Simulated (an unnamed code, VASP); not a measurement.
## NaGeF3: VASP beside the unnamed code

Wanted: the spread between two codes on one cell, functional and k mesh. The cell is generated by rule, not measured, and may not be a known phase. The cell is taken from a series of runs on this material, whose earlier steps may have relaxed, scaled, displaced or heated it; both programs get it as it stands.

Main program and level: unnamed code; plane waves, with VASP 6.6.1 beside it; PBEsol.

The structure was built from a prototype and need not be the compound's stable phase.

## (1) Set-up

It takes space group Pmma (No. 51, orthorhombic). The conventional cell has a = 8.681 Å, b = 4.341 Å, c = 4.341 Å, α = 90.00°, β = 90.00°, γ = 90.00°. Nearest to Na lie 10 F at 3.02 to 3.08 Å. Nearest to Ge lie 5 F at 1.93 to 2.17 Å. F has 2 Ge at 2.17 Å nearest. F has 1 Ge at 1.93 Å nearest. Nearest to F lie 2 Ge at 2.17 Å. Farther neighbours and most contacts between anions are not listed.

Coordinates:

```cif
data_structure
_symmetry_space_group_name_H-M 'Pmma'
_symmetry_Int_Tables_number 51
_cell_length_a 8.6814
_cell_length_b 4.3407
_cell_length_c 4.3407
_cell_angle_alpha 90.000
_cell_angle_beta 90.000
_cell_angle_gamma 90.000
_cell_volume 163.57
loop_
_atom_site_label
_atom_site_type_symbol
_atom_site_symmetry_multiplicity
_atom_site_Wyckoff_symbol
_atom_site_fract_x
_atom_site_fract_y
_atom_site_fract_z
_atom_site_occupancy
Na1 Na 2 a 0.00000 0.00000 0.00000 1
Ge1 Ge 2 f 0.25000 0.50000 0.50545 1
F1 F 2 d 0.00000 0.50000 0.50000 1
F2 F 2 f 0.25000 0.50000 0.94932 1
F3 F 2 e 0.25000 0.00000 0.51544 1
```

## (2) the unnamed code: relaxation of cell and atoms, PBEsol

The unnamed code runs on its PAW soft_1 files.

The relaxed volume is the usual yardstick between codes: in a stiff, nearly cubic crystal its relative difference is about their pressure difference at one cell divided by the bulk modulus.

input.yaml

```yaml
crystal:
  lattice:
    - [4.3407137908, 0.0, 0.0]
    - [0.0, 4.3407137908, 0.0]
    - [0.0, 0.0, 8.6814275816]
  atoms:
    - { symbol: Na, position: [0.0, 0.0, 0.0] }
    - { symbol: Na, position: [0.0, 0.0, 0.5] }
    - { symbol: Ge, position: [0.5, 0.5054533634, 0.25] }
    - { symbol: Ge, position: [0.5, 0.4945466366, 0.75] }
    - { symbol: F, position: [0.5, 0.5, 0.0] }
    - { symbol: F, position: [0.5, 0.5, 0.5] }
    - { symbol: F, position: [0.5, -0.0506829085, 0.25] }
    - { symbol: F, position: [0.5, 0.0506829085, 0.75] }
    - { symbol: F, position: [0.0, 0.5154415961, 0.25] }
    - { symbol: F, position: [0.0, 0.4845584039, 0.75] }
kpoints:
  mp_grid: { grid: [6, 6, 4] }
hamiltonian:
  xc: pbesol
  pseudopotentials: { kind: paw, paw: { folder: soft_1 }, xc_functional: pbe }
scf:
  occupations: { method: fixed }
output:
  forces: true
  stress: true
  eigenvalues: true
relax:
  adjacent_minimum: "off"
  f_tol: 0.002
  max_steps: 120
  cell: { stress_tol: 0.03 }
```

Command:

```
> dft run input.yaml --threads 8 --pin off --max-ram 16384MiB --backend cpu --events-out ev --progress --plain --runs-dir out
```

Numbers of over 12 decimals in the logs are rounded to 6 here.

The log of the run:

```text
Engine: dft, aarch64-unknown-linux-gnu
Pseudopotentials: kind: paw
Pseudopotential: Na, paw, valence charge 9, recommended cutoff 420 eV (normal), soft_1/Na.paw
Pseudopotential: Ge, paw, valence charge 14, recommended cutoff 420 eV (normal), soft_1/Ge.paw
Pseudopotential: F, paw, valence charge 7, recommended cutoff 420 eV (normal), soft_1/F.paw
Functional definition: PBEsol
  exchange = pbesol_x
  correlation = pbesol_c
Crystal: 10 atoms, lattice volume = 163.574 Å³
Basis set: ecut = 420 eV, 3197 PW (Γ), exchange–correlation on 60×60×120 points (8 copies of the dense FFT grid, shifted against one another)
Bands: 54, of which v1, the nominal top of the filled ones, is band 44 counted from 1 (43 counted from 0)
Symmetry: 8 space group operations
Space group: Pmma (ITA 51), of the structure as read, at distance tolerance 5.5e-5 Å
k-points: 48 of 144
Non-local potential: Na, projectors of the file, l = 0: 3, l = 1: 2, l = 2: 1
Non-local potential: Ge, projectors of the file, l = 0: 2, l = 1: 2, l = 2: 3, l = 3: 1
Non-local potential: F, projectors of the file, l = 0: 2, l = 1: 2, l = 2: 1
PAW form: soft (Blöchl's): semilocal exchange-correlation on the pseudo side does not see the compensation charge
PAW frozen core: Na, regenerated for the run's functional, and the local potential with it (the file was generated under x = pbe(κ = 0.804, μ = 0.219515), c = pbe(β = 0.066725))
PAW frozen core: Ge, regenerated for the run's functional, and the local potential with it (the file was generated under x = pbe(κ = 0.804, μ = 0.219515), c = pbe(β = 0.066725))
PAW frozen core: F, regenerated for the run's functional, and the local potential with it (the file was generated under x = pbe(κ = 0.804, μ = 0.219515), c = pbe(β = 0.066725))
PAW one-centre angular grid: Na, 110 points (default); XC on 64 Gauss nodes
PAW one-centre angular grid: Ge, 590 points (default); XC on 64 Gauss nodes
PAW one-centre angular grid: F, 110 points (default); XC on 64 Gauss nodes
Initial density: superposition of atomic densities (chi_scale 0.1, normalization cell, long waves kept (reshape's long-wave potential 0.03 eV rms))
Initial wavefunctions: pseudopotential atomic-orbital guess
Functional: x = pbesol(κ = 0.804, μ = 0.123457), c = pbesol(β = 0.046)
SCF iter   1: F=—  HF=-16276.182003 eV  |F-HF|=—  |Δ(HF+E_count)|=         —  Δρ=1.54e-1  dr2=3.02e1  ethr=3.10e-3  ⟨swp⟩=4.6  Hψ=7923  notcnv=0  defer=337
preconditioner: auto → Resta (q_TF=auto, 2.460 Å⁻¹)  ε∞=5.5  [insulator: Δε(μ)=0.180 eV  Ē_g=8.610 eV  n_scr=38 (ndim 8)  ℏωp=18.4 eV  f_vac=0.074  ε∞_Penn≈5.5]
SCF iter   2: F=—  HF=-16267.542995 eV  |F-HF|=—  |Δ(HF+E_count)|=    8.64e0  Δρ=5.59e-2  dr2=3.55e0  ethr=3.10e-3  ⟨swp⟩=3.1  Hψ=5609  notcnv=0  defer=347
SCF iter   3: F=—  HF=-16266.529210 eV  |F-HF|=—  |Δ(HF+E_count)|=    1.01e0  Δρ=2.30e-2  dr2=1.09e0  ethr=3.10e-3  ⟨swp⟩=2.6  Hψ=4763  notcnv=0  defer=316
SCF iter   4: F=—  HF=-16266.189576 eV  |F-HF|=—  |Δ(HF+E_count)|=   3.40e-1  Δρ=9.40e-3  dr2=2.03e-1  ethr=1.24e-3  ⟨swp⟩=2.0  Hψ=3517  notcnv=0  defer=372
SCF iter   5: F=—  HF=-16266.121573 eV  |F-HF|=—  |Δ(HF+E_count)|=   6.80e-2  Δρ=3.10e-3  dr2=1.71e-2  ethr=2.30e-4  ⟨swp⟩=2.9  Hψ=4636  notcnv=0  defer=383
SCF iter   6: F=—  HF=-16266.121362 eV  |F-HF|=—  |Δ(HF+E_count)|=   2.11e-4  Δρ=1.94e-3  dr2=4.12e-3  ethr=1.94e-5  ⟨swp⟩=2.4  Hψ=4355  notcnv=0  defer=382
SCF iter   7: F=—  HF=-16266.121230 eV  |F-HF|=—  |Δ(HF+E_count)|=   1.32e-4  Δρ=4.37e-4  dr2=2.39e-4  ethr=4.68e-6  ⟨swp⟩=2.0  Hψ=3634  notcnv=0  defer=384
SCF iter   8: F=—  HF=-16266.121579 eV  |F-HF|=—  |Δ(HF+E_count)|=   3.49e-4  Δρ=9.30e-5  dr2=1.30e-5  ethr=2.72e-7  ⟨swp⟩=2.0  Hψ=4536  notcnv=0  defer=383
SCF iter   9: F=—  HF=-16266.121460 eV  |F-HF|=—  |Δ(HF+E_count)|=   1.20e-4  Δρ=3.68e-5  dr2=2.07e-6  ethr=1.48e-8  ⟨swp⟩=2.0  Hψ=4475  notcnv=0  defer=195
SCF iter  10: F=—  HF=-16266.121460 eV  |F-HF|=—  |Δ(HF+E_count)|=   4.16e-8  Δρ=1.37e-5  dr2=3.34e-7  ethr=2.35e-9  ⟨swp⟩=2.0  Hψ=4464  notcnv=0  defer=213
SCF iter  11: F=-16266.121461 eV  HF=-16266.121461 eV  |F-HF|=2.50e-8  |Δ(HF+E_count)|=   9.92e-7  Δρ=5.90e-6  dr2=5.54e-8  ethr=1.14e-10  ⟨swp⟩=12.1  Hψ=12220  notcnv=0
SCF 1 converged in 11 iterations: F = -16266.121461 eV  dr2 = 5.54e-8
  greatest PAW one-centre occupation: 0.999 electrons in one spin orbital (limit 2), on the Na atom at site 1 (counted from 0), in its partial waves of l = 0
relax step   1: F+E_penalty+E_count = -16266.12146072 eV  Δ(F+E_penalty+E_count) = +0.000e0 eV  max|allowed force component| = 2.361e-1 eV/Å  Δτ_max = 0.0000 Å  P = +0.849 GPa  Ω = 163.574 Å³  (11 SCF iters, dr2 threshold 1.00e-7 eV, accepted)
[...]
relax step  15: F+E_penalty+E_count = -16266.33922186 eV  Δ(F+E_penalty+E_count) = -2.826e-5 eV  max|allowed force component| = 1.747e-4 eV/Å  Δτ_max = 0.0013 Å  P = -0.000 GPa  Ω = 165.638 Å³  energy of the carried Pulay correction = -1.024e-3 eV  (7 SCF iters, dr2 threshold 8.62e-10 eV, accepted)
[...]
relax step  16: F+E_penalty+E_count = -16266.34028781 eV  Δ(F+E_penalty+E_count) = -1.066e-3 eV  max|allowed force component| = 3.585e-4 eV/Å  Δτ_max = 0.0000 Å  P = +0.004 GPa  Ω = 165.638 Å³  stress off target by 2.90e-2 GPa  SCF on the basis re-selected at this cell (its energy is not comparable with the rows above)  (5 SCF iters)
basis re-selected at this cell: Δ(F+E_penalty+E_count) = -1.066e-3 eV, ΔP = +0.004 GPa vs the last step (what re-selecting the basis moved, of the pressure what is left beyond the Pulay correction that the steps carried, after the strain that the cell walked since its last selection, with what the two solves' SCF thresholds leave and, on support functions, any second-order correction that the steps lacked; it is no m [...]
SCF converged after 5 iterations
Free energy (F): -16266.340288 eV
Harris-Foulkes:  -16266.340288 eV  (|F-HF|=4.55e-11)
Internal energy: -16266.340288 eV  (E = F + TS)
E sigma→0 (E₀):  -16266.340288 eV
Fermi energy:    4.273070 eV
--- Per-component energies (eV) ---
  E_band       = -1116.018412
  E_kinetic    = 1590.188166
  E_local      = -11803.022599  (includes V_loc(G=0)·N_el)
  E_nonlocal   = 1508.255872
  E_hartree    = 4792.885037
  E_xc         = -671.415431
  E_vxc        = -812.551053  (∫ρ·V_xc dr)
  E_paw        = -5683.184664  (= ΣΔE_a)
  E_vpaw       = -1184.663106  (= ΣTr[D̂ρ^β])
  E_aug_tail   = 0.004086  (compensation charges beyond the density's cutoff)
  E_ewald      = -6002.250675
  E_core_change = 2.199919  (= ΣΔE_core)
  E_smearing   = -0.000000  (= −TS)
  E_closure    = 0.000000  (closes the sum)
  Σ components = -16266.340288   (vs F -16266.340288, Δ=0.00e0)
--- Forces (eV/Å), atoms counted from 1 ---
  atom   1  Na     0.00000000     0.00000000     0.00000000
  atom   2  Na    -0.00000000    -0.00000000     0.00000000
  atom   3  Ge     0.00000000    -0.00024583     0.00000000
  atom   4  Ge     0.00000000     0.00024583     0.00000000
  atom   5  F      0.00000000    -0.00000000    -0.00000000
  atom   6  F      0.00000000    -0.00000000     0.00000000
  atom   7  F      0.00000000     0.00035848     0.00000000
  atom   8  F      0.00000000    -0.00035848     0.00000000
  atom   9  F      0.00000000     0.00013434     0.00000000
  atom  10  F      0.00000000    -0.00013434     0.00000000
  max |Σ_I F_I| component: 3.79e-29 eV/Å
--- Stress (GPa, compression-positive) ---
       -0.011445       0.000000       0.000000
        0.000000       0.028950       0.000000
        0.000000       0.000000      -0.006926
  P = ⅓ Tr σ = 0.0035 GPa (0.035 kbar)
--- Band table (eV; the first three rows and the last of 48) ---
  k-point 0: bands = [... 40 lower, -0.1451, -0.0986, 0.4770, 2.6895, 6.7959, 6.9190, 9.6073, 10.0363, ... 6 higher]
  k-point 1: bands = [... 40 lower, -0.1405, -0.1081, 0.7332, 2.2742, 6.9129, 7.1201, 9.1903, 9.8596, ... 6 higher]
  k-point 2: bands = [... 40 lower, -0.1267, -0.1267, 1.4339, 1.4339, 7.1550, 7.1550, 9.3082, 9.3082, ... 6 higher]
  k-point 47: bands = [... 40 lower, 0.1777, 0.1777, 3.3393, 3.3393, 7.2223, 7.2223, 8.1594, 8.1594, ... 6 higher]
--- Relaxed structure (14 steps of the walk, 13 accepted, 2 SCFs on fresh bases) ---
  F+E_penalty+E_count = -16266.34028781 eV   max|allowed force component| = 3.585e-4 eV/Å   (the final SCF, on the basis selected at the relaxed cell)
  cell:  # Å, volume = 165.6376 Å³
    - [4.218308, 0.0, 0.0]
    - [0.0, 4.580232, 0.0]
    - [0.0, 0.0, 8.573006]
  atoms:
    - { symbol: Na, position: [0, 1.4586865185019252e-18, 0] }
    - { symbol: Na, position: [0, 1.4586865185019252e-18, 0.500000] }
    - { symbol: Ge, position: [0.500000, 0.498270, 0.250000] }
    - { symbol: Ge, position: [0.500000, 0.501730, 0.750000] }
    - { symbol: F, position: [0.500000, 0.500000, 0] }
    - { symbol: F, position: [0.500000, 0.500000, 0.500000] }
    - { symbol: F, position: [0.500000, -0.090639, 0.250000] }
    - { symbol: F, position: [0.500000, 0.090639, 0.750000] }
    - { symbol: F, position: [0, 0.590893, 0.250000] }
    - { symbol: F, position: [0, 0.409107, 0.750000] }
```

The job ended after 66 s (8 threads of Arm Neoverse V1, shared host; peak memory 0.88 GiB).

The column dr2 measures how far the density is from self-consistency, as an energy; F and HF (Harris–Foulkes) agree once it is small.

(Continued in part 2 of 2.)

[Lines on the potential files, build, host, timing and source positions are cut from VASP's logs without a mark.]

[Logs are printed without paths, hosts, clocks, repeated set-up lines and the standing remarks that a program may print on its own settings, such as how far it seeks lower states.]

[Hosts, paths, dates, database ids (printed as entryN), source tags and the programs' standing remarks are cut or masked in the printed files.]

[VASP runs that did not converge can be left out without a line of their own.]
